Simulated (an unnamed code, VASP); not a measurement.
# BiO6: VASP beside the unnamed code

INCAR

```
SYSTEM = BiO6
ALGO = Fast
EDIFF = 1E-6
EDIFFG = -0.01
ENCUT = 600
GGA = PE
IBRION = 2
ISIF = 3
ISMEAR = 0
LASPH = .True.
LCHARG = .False.
LREAL = .False.
LWAVE = .False.
NELM = 80
NSW = 100
PREC = Accurate
SIGMA = 0.1
```

The input KPOINTS:

```
k-points
0
Gamma
  8 8 8
  0 0 0
```

Contents of POSCAR:

```
BiO6
1.0
    4.8911977626      0.0000000000      0.0000000000
    0.0000000000      4.8911977626      0.0000000000
    0.0000000000      0.0000000000      4.8911977626
Bi O
1 6
Direct
    0.0000000000      0.0000000000      0.0000000000
    0.5000000000      0.5000000000      0.1279015497
    0.5000000000      0.5000000000      0.8720984503
    0.1279015497      0.5000000000      0.5000000000
    0.8720984503      0.5000000000      0.5000000000
    0.5000000000      0.1279015497      0.5000000000
    0.5000000000      0.8720984503      0.5000000000
```

Input for the unnamed code:

```yaml
crystal:
  lattice:
    - [4.8911977626, 0.0, 0.0]
    - [0.0, 4.8911977626, 0.0]
    - [0.0, 0.0, 4.8911977626]
  atoms:
    - { symbol: Bi, position: [0.0, 0.0, 0.0] }
    - { symbol: O, position: [0.5, 0.5, 0.1279015497] }
    - { symbol: O, position: [0.5, 0.5, 0.8720984503] }
    - { symbol: O, position: [0.1279015497, 0.5, 0.5] }
    - { symbol: O, position: [0.8720984503, 0.5, 0.5] }
    - { symbol: O, position: [0.5, 0.1279015497, 0.5] }
    - { symbol: O, position: [0.5, 0.8720984503, 0.5] }
basis:
  ecutwfc: 420
kpoints:
  mp_grid: { grid: [8, 8, 8] }
hamiltonian:
  xc: pbe
scf:
  occupations: { method: gaussian, width: 0.1 }
output:
  forces: true
  stress: true
  eigenvalues: true
  write_density: true
  write_potential: true
  elf: true
  volumetric_format: npy
relax:
  adjacent_minimum: "off"
  f_tol: 0.01
  max_steps: 80
  cell: { stress_tol: 0.05 }
```

Change from the starting cell: species swapped into the PrB6 type (Pm-3m, No. 221).

Alike in both runs: task relaxation of cell and atoms; functional PBE; k mesh 8 × 8 × 8; occupations gaussian, width 0.1 eV; no spin polarisation.

```csv
,VASP,unnamed code
version,VASP 6.6.1,unnamed code
potentials or method,"VASP PAW PBE potentials, release 64 (Bi_d, O)","scalar-relativistic, plane waves, PAW"
plane-wave cutoff (eV),600,420
valence electrons in the cell,51,51
```

```csv
,VASP,unnamed code,unnamed code less VASP
"gap on the k mesh at the Fermi level, each at its own relaxed structure (eV)",none,none,-
relaxed volume (Å³/atom),16.54,16.84,+0.301
relaxed cell length with the largest relative difference (Å),4.874,4.903,+0.0293
energy change over the relaxation (meV/atom),-3,0,+2.7
```

A gap of «none» marks a metal or a gap that the smearing closes.

Caveats: the standard files for N, O and F lose accuracy on very short bonds; spin-orbit coupling is left out, which moves the levels of the heavy elements; an odd number of electrons without spin polarisation forces a metal; a magnetic or distorted state may lie lower.

Run times:

|  | VASP | unnamed code |
| --- | --- | --- |
| wall time | not given | 45 s |
| run on | 1 core | 1 thread |
| processor | AMD EPYC 7R13 (Zen 3) | Arm Neoverse V1 |
| launch command | `mpirun -np 1 vasp_std > vasp.out` | `dft run input.yaml --threads 1 --pin off --max-ram 2048MiB --backend cpu --events-out ev --progress --plain --runs-dir out` |

Each time is that of a single run on a shared host, so it is rough. The unnamed code's time covers its whole relaxation, of 5 steps. The unnamed code was a development build.
